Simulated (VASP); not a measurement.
OSZICAR of a VASP run on Na (space group Im-3m):

**OSZICAR**
```
       N       E                     dE             d eps       ncg     rms          rms(c)
DAV:   1     0.659777526879E+01    0.65978E+01   -0.28657E+03   637   0.338E+02
DAV:   2    -0.452461506157E+00   -0.70502E+01   -0.70501E+01   581   0.752E+01
DAV:   3    -0.505267076286E+00   -0.52806E-01   -0.52806E-01   602   0.789E+00
DAV:   4    -0.505513510846E+00   -0.24643E-03   -0.24643E-03   588   0.452E-01
DAV:   5    -0.505514858553E+00   -0.13477E-05   -0.13477E-05   616   0.301E-02    0.121E+00
DAV:   6    -0.442668736619E+00    0.62846E-01   -0.12082E-01   490   0.547E+00    0.441E-01
DAV:   7    -0.448800523639E+00   -0.61318E-02   -0.33122E-02   490   0.281E+00    0.109E-01
DAV:   8    -0.451201557619E+00   -0.24010E-02   -0.92024E-04   490   0.314E-01    0.306E-02
DAV:   9    -0.451182239827E+00    0.19318E-04   -0.21015E-04   546   0.229E-01    0.584E-03
DAV:  10    -0.451178897392E+00    0.33424E-05   -0.80883E-06   504   0.424E-02    0.608E-04
DAV:  11    -0.451179174149E+00   -0.27676E-06   -0.88616E-08   245   0.447E-03
   1 F= -.45117917E+00 E0= -.45118636E+00  d E =0.215436E-04
```

Question: Which electronic solver shows in the log?

Answer: It is blocked Davidson (ALGO = Normal, or the opening steps of other solvers). The INCAR had ALGO = Normal.

Question: Can the final energy be trusted as converged?

Answer: Only as far as the electronic loop goes: self-consistency was reached, but ENCUT = 180 eV is too low for a potential that treats sodium's 2p electrons as valence, so the energy is not converged with the basis. It stopped with EDIFF = 1E-6, NELM = 100 (PBE GGA, plane waves, VASP's PBE PAW potentials (set 64)).

The structure comes from a computed database's Na entry; how it stands against other phases isn't given here. The cell was not relaxed at this level. The run is one of a series of settings (ENCUT = 180 against the base run), some of them coarse on purpose.
